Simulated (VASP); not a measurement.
These are PBEsol GGA, VASP's PBE PAW potentials (set 64) (plane waves; VASP 6.6.1) values and carry that method's errors.

Input for VASP

POSCAR:
```
Zn
1
    2.6600000000     0.0000000000     0.0000000000
   -1.3300000000     2.3036280000     0.0000000000
    0.0000000000     0.0000000000     4.9500000000
Zn
2
Direct
  0.6666670000   0.3333330000   0.7500000000
  0.3333330000   0.6666670000   0.2500000000
```

**INCAR**
```
SYSTEM  =  Zn
PREC  =  Accurate; ENCUT  =  480; LREAL  =  .False.
LASPH  =  .True.
EDIFF  =  1E-6; NELM  =  100; ALGO  =  Normal
LMAXMIX  =  4
ISMEAR  =  1; SIGMA  =  0.1
GGA  =  PS
IBRION  =  2; NSW  =  60; ISIF  =  3
EDIFFG  =  -0.01
LWAVE  =  .False.; LCHARG  =  .False.
```

**KPOINTS**
```
Automatic mesh
0
Gamma
14 14 7
0 0 0
```

POTCAR, in this order: Zn (PBE.64 set). Program: vasp_std.

Output of the run:

File OSZICAR:
```
...
DAV:   1    -0.492669170672E+01   -0.17949E+01   -0.17707E+01  3072   0.810E+01    0.971E+00
DAV:   2    -0.338230271719E+01    0.15444E+01   -0.77666E+00  3088   0.671E+01    0.284E+00
DAV:   3    -0.322589193319E+01    0.15641E+00   -0.35938E-01  3496   0.119E+01    0.161E+00
DAV:   4    -0.316539060473E+01    0.60501E-01   -0.15302E-02  3896   0.198E+00    0.311E-01
DAV:   5    -0.316402605864E+01    0.13645E-02   -0.30465E-03  4480   0.114E+00    0.462E-02
DAV:   6    -0.316407821095E+01   -0.52152E-04   -0.29361E-04  3168   0.146E-01    0.130E-02
DAV:   7    -0.316407786848E+01    0.34247E-06   -0.17953E-05  3480   0.840E-02    0.807E-03
DAV:   8    -0.316407691508E+01    0.95341E-06   -0.48468E-07  1976   0.185E-02
   2 F= -.31640769E+01 E0= -.31642172E+01  d E =-.323222E-01
       N       E                     dE             d eps       ncg     rms          rms(c)
DAV:   1    -0.316607264510E+01   -0.19948E-02   -0.21422E-02  3088   0.301E+00    0.315E-01
DAV:   2    -0.316432672737E+01    0.17459E-02   -0.66376E-03  3120   0.189E+00    0.102E-01
DAV:   3    -0.316416558685E+01    0.16114E-03   -0.97187E-05  3952   0.164E-01    0.559E-02
DAV:   4    -0.316409732593E+01    0.68261E-04   -0.13045E-05  4384   0.701E-02    0.256E-03
DAV:   5    -0.316409780149E+01   -0.47556E-06   -0.19160E-06  2560   0.139E-02
   3 F= -.31640978E+01 E0= -.31642325E+01  d E =-.323431E-01
       N       E                     dE             d eps       ncg     rms          rms(c)
DAV:   1    -0.320789353659E+01   -0.43796E-01   -0.79086E-01  3648   0.962E+00    0.130E+00
DAV:   2    -0.318050083447E+01    0.27393E-01   -0.52013E-02  3896   0.486E+00    0.722E-01
DAV:   3    -0.316911184314E+01    0.11389E-01   -0.87925E-03  4376   0.167E+00    0.249E-01
DAV:   4    -0.316802363665E+01    0.10882E-02   -0.23670E-03  4456   0.752E-01    0.557E-02
DAV:   5    -0.316803722572E+01   -0.13589E-04   -0.32411E-04  3480   0.263E-01    0.192E-02
DAV:   6    -0.316803128806E+01    0.59377E-05   -0.41891E-05  3320   0.132E-01    0.266E-03
DAV:   7    -0.316803118174E+01    0.10632E-06   -0.10203E-06  1960   0.173E-02
   4 F= -.31680312E+01 E0= -.31680835E+01  d E =-.393338E-02
       N       E                     dE             d eps       ncg     rms          rms(c)
DAV:   1    -0.318138501820E+01   -0.13354E-01   -0.24907E-01  3600   0.546E+00    0.727E-01
DAV:   2    -0.317274099002E+01    0.86440E-02   -0.16773E-02  3888   0.279E+00    0.403E-01
DAV:   3    -0.316921417506E+01    0.35268E-02   -0.26812E-03  4448   0.924E-01    0.141E-01
DAV:   4    -0.316886058067E+01    0.35359E-03   -0.74030E-04  4400   0.426E-01    0.300E-02
DAV:   5    -0.316886548229E+01   -0.49016E-05   -0.10364E-04  3512   0.148E-01    0.106E-02
DAV:   6    -0.316886377842E+01    0.17039E-05   -0.12631E-05  3224   0.724E-02    0.151E-03
DAV:   7    -0.316886371794E+01    0.60486E-07   -0.32504E-07  1640   0.993E-03
   5 F= -.31688637E+01 E0= -.31686852E+01  d E =-.476592E-02
       N       E                     dE             d eps       ncg     rms          rms(c)
DAV:   1    -0.322067914320E+01   -0.51815E-01   -0.10038E+00  3592   0.110E+01    0.147E+00
DAV:   2    -0.318605934929E+01    0.34620E-01   -0.67593E-02  3864   0.557E+00    0.812E-01
DAV:   3    -0.317186466040E+01    0.14195E-01   -0.10593E-02  4400   0.187E+00    0.287E-01
DAV:   4    -0.317033965629E+01    0.15250E-02   -0.31236E-03  4472   0.884E-01    0.588E-02
DAV:   5    -0.317036441164E+01   -0.24755E-04   -0.44448E-04  3464   0.313E-01    0.223E-02
DAV:   6    -0.317035653948E+01    0.78722E-05   -0.55730E-05  3272   0.153E-01    0.286E-03
DAV:   7    -0.317035643978E+01    0.99702E-07   -0.13512E-06  2160   0.199E-02
   6 F= -.31703564E+01 E0= -.31703214E+01  d E =-.625864E-02
       N       E                     dE             d eps       ncg     rms          rms(c)
DAV:   1    -0.337029144444E+01   -0.19993E+00   -0.40720E+00  3584   0.222E+01    0.300E+00
DAV:   2    -0.322918914087E+01    0.14110E+00   -0.27808E-01  3816   0.112E+01    0.166E+00
DAV:   3    -0.317182494185E+01    0.57364E-01   -0.41433E-02  4456   0.385E+00    0.602E-01
DAV:   4    -0.316517555973E+01    0.66494E-02   -0.12922E-02  4448   0.187E+00    0.120E-01
DAV:   5    -0.316528692094E+01   -0.11136E-03   -0.19579E-03  3464   0.676E-01    0.494E-02
DAV:   6    -0.316524508617E+01    0.41835E-04   -0.28595E-04  3344   0.348E-01    0.652E-03
DAV:   7    -0.316524488303E+01    0.20314E-06   -0.65450E-06  3472   0.449E-02
   7 F= -.31652449E+01 E0= -.31652559E+01  d E =-.114708E-02
       N       E                     dE             d eps       ncg     rms          rms(c)
DAV:   1    -0.329206340590E+01   -0.12682E+00   -0.23480E+00  3672   0.177E+01    0.227E+00
DAV:   2    -0.320749906944E+01    0.84564E-01   -0.16855E-01  3888   0.879E+00    0.124E+00
DAV:   3    -0.317468822891E+01    0.32811E-01   -0.23682E-02  4384   0.272E+00    0.450E-01
DAV:   4    -0.317090487664E+01    0.37834E-02   -0.69938E-03  4528   0.137E+00    0.885E-02
DAV:   5    -0.317095608913E+01   -0.51212E-04   -0.90034E-04  3336   0.402E-01    0.254E-02
DAV:   6    -0.317094905546E+01    0.70337E-05   -0.66225E-05  3392   0.162E-01    0.486E-03
DAV:   7    -0.317094914249E+01   -0.87035E-07   -0.23864E-06  2536   0.291E-02
   8 F= -.31709491E+01 E0= -.31709486E+01  d E =-.685134E-02
       N       E                     dE             d eps       ncg     rms          rms(c)
DAV:   1    -0.317113113420E+01   -0.18208E-03   -0.34696E-03  3608   0.661E-01    0.870E-02
DAV:   2    -0.317101146164E+01    0.11967E-03   -0.23698E-04  3888   0.338E-01    0.480E-02
DAV:   3    -0.317096159655E+01    0.49865E-04   -0.34753E-05  4424   0.108E-01    0.171E-02
DAV:   4    -0.317095565835E+01    0.59382E-05   -0.10307E-05  4400   0.525E-02    0.342E-03
DAV:   5    -0.317095577817E+01   -0.11982E-06   -0.15236E-06  1728   0.182E-02
   9 F= -.31709558E+01 E0= -.31709645E+01  d E =-.685798E-02
       N       E                     dE             d eps       ncg     rms          rms(c)
DAV:   1    -0.317921348036E+01   -0.82578E-02   -0.88750E-02  3080   0.617E+00    0.639E-01
DAV:   2    -0.317202287825E+01    0.71906E-02   -0.26970E-02  3072   0.381E+00    0.207E-01
DAV:   3    -0.317136125811E+01    0.66162E-03   -0.35237E-04  3880   0.310E-01    0.114E-01
DAV:   4    -0.317107748102E+01    0.28378E-03   -0.51620E-05  4480   0.138E-01    0.488E-03
DAV:   5    -0.317107896248E+01   -0.14815E-05   -0.69416E-06  3272   0.238E-02    0.155E-03
DAV:   6    -0.317107938489E+01   -0.42241E-06   -0.76261E-08  1624   0.287E-03
  10 F= -.31710794E+01 E0= -.31710967E+01  d E =-.123607E-03
       N       E                     dE             d eps       ncg     rms          rms(c)
DAV:   1    -0.317120896646E+01   -0.13000E-03   -0.13435E-03  3072   0.756E-01    0.792E-02
DAV:   2    -0.317110041456E+01    0.10855E-03   -0.42093E-04  3080   0.479E-01    0.255E-02
DAV:   3    -0.317109031785E+01    0.10097E-04   -0.61063E-06  3600   0.423E-02    0.140E-02
DAV:   4    -0.317108513989E+01    0.51780E-05   -0.62088E-07  2288   0.171E-02    0.514E-04
DAV:   5    -0.317108509929E+01    0.40599E-07   -0.30215E-07  1568   0.578E-03
  11 F= -.31710851E+01 E0= -.31711015E+01  d E =-.129321E-03
       N       E                     dE             d eps       ncg     rms          rms(c)
DAV:   1    -0.317130672216E+01   -0.22158E-03   -0.24156E-03  3072   0.101E+00    0.106E-01
DAV:   2    -0.317111055993E+01    0.19616E-03   -0.75810E-04  3080   0.643E-01    0.341E-02
DAV:   3    -0.317109238692E+01    0.18173E-04   -0.11063E-05  3888   0.571E-02    0.188E-02
DAV:   4    -0.317108340589E+01    0.89810E-05   -0.12290E-06  2784   0.230E-02    0.767E-04
DAV:   5    -0.317108335342E+01    0.52477E-07   -0.42095E-07  1576   0.700E-03
  12 F= -.31710834E+01 E0= -.31710984E+01  d E =-.127575E-03
```

**OUTCAR**
```
------------------------ aborting loop because EDIFF is reached ----------------------------------------
  FORCE on cell =-STRESS in cart. coord.  units (eV):
  Direction    XX          YY          ZZ          XY          YZ          ZX
  --------------------------------------------------------------------------------------
  Total        0.0091641      0.0091641     -0.0138481     -0.0000000      0.0000000      0.0000000
  in kB        0.5217022      0.5217024     -0.7883600     -0.0000000      0.0000000      0.0000000
  external PRESSURE =       0.0850149 kB  Pullay stress =       0.0000000 kB
  volume of cell :       28.14
      direct lattice vectors                 reciprocal lattice vectors
     2.643657518 -0.000000000  0.000000000     0.378263823  0.218390680  0.000000000
    -1.321828759  2.289474987 -0.000000000     0.000000000  0.436781361  0.000000000
    -0.000000000 -0.000000000  4.649821173     0.000000000  0.000000000  0.215062034
 POSITION                                       TOTAL-FORCE (eV/Angst)
 -----------------------------------------------------------------------------------
      1.32183      0.76316      3.48737        -0.000000      0.000000      0.000000
     -0.00000      1.52632      1.16246         0.000000     -0.000000     -0.000000
 -----------------------------------------------------------------------------------
    total drift:                               -0.000058      0.000034      0.000005
  FREE ENERGIE OF THE ION-ELECTRON SYSTEM (eV)
  ---------------------------------------------------
  free  energy   TOTEN  =        -3.1710833534 eV

  energy  without entropy=       -3.1711284136  energy(sigma->0) =       -3.17109837

 reached required accuracy - stopping structural energy minimisation
```
(Selected blocks of OUTCAR.)

File CONTCAR:
```
Zn
   1.00000000000000
     2.6436575179711630   -0.0000000000000001    0.0000000000000000
    -1.3218287589855815    2.2894749867272575   -0.0000000000000000
    -0.0000000000000000   -0.0000000000000000    4.6498211729846313
  Zn
     2
Direct
     0.6666669999999968    0.3333330000000032    0.7500000000000000
     0.3333330000000032    0.6666669999999968    0.2500000000000000
```

**OUTCAR**
```
 val. band max:        3.5308170204   @ k =   0.3571   0.2857   0.4286

 cond. band min:       3.6100453813   @ k =   0.3571   0.2857   0.4286


 Fermi energy:         3.5945508908

 k-point     1 :       0.0000    0.0000    0.0000
  band No.  band energies     occupation
      1      -7.5324      2.00000
      2      -5.3348      2.00000
      3      -4.5067      2.00000
      4      -4.3253      2.00000
      5      -4.3253      2.00000
      6      -4.2498      2.00000
      7      -4.2498      2.00000
      8      -3.9662      2.00000
      9      -3.9662      2.00000
     10      -3.6562      2.00000
     11      -3.6562      2.00000
     12      -0.2547      2.00000
     13       1.2075      2.00000
     14      19.8261      0.00000
     15      20.7980      0.00000
     16      20.7981      0.00000

 k-point     2 :       0.0714    0.0000    0.0000
  band No.  band energies     occupation
      1      -7.3795      2.00000
      2      -5.2706      2.00000
      3      -4.4999      2.00000
      4      -4.3325      2.00000
      5      -4.2876      2.00000
      6      -4.2656      2.00000
      7      -4.2149      2.00000
      8      -3.9999      2.00000
      9      -3.9832      2.00000
     10      -3.7542      2.00000
     11      -3.6520      2.00000
     12       0.0063      2.00000
     13       1.2865      2.00000
     14      18.3091      0.00000
     15      19.4933      0.00000
     16      19.9880      0.00000

 k-point     3 :       0.1429    0.0000    0.0000
  band No.  band energies     occupation
      1      -6.9308      2.00000
      2      -5.1075      2.00000
      3      -4.5055      2.00000
      4      -4.3456      2.00000
      5      -4.2659      2.00000
      6      -4.1804      2.00000
      7      -4.1369      2.00000
      8      -4.1157      2.00000
      9      -4.0281      2.00000
     10      -3.9287      2.00000
     11      -3.6435      2.00000
     12       0.7082      2.00000
     13       1.5397      2.00000
...
```

Energy and stress use the plane-wave basis of the starting cell.

The compound is Zn in the hcp structure. This run relaxes it. Zn is a metal: the "val. band max" and "cond. band min" in OUTCAR are only the levels on this k-mesh next to the Fermi energy, not the edges of a gap. The c/a ratio of Zn is sensitive to the k-mesh, and only one mesh was run here. Symmetry was kept, so distortions that lower it aren't found.
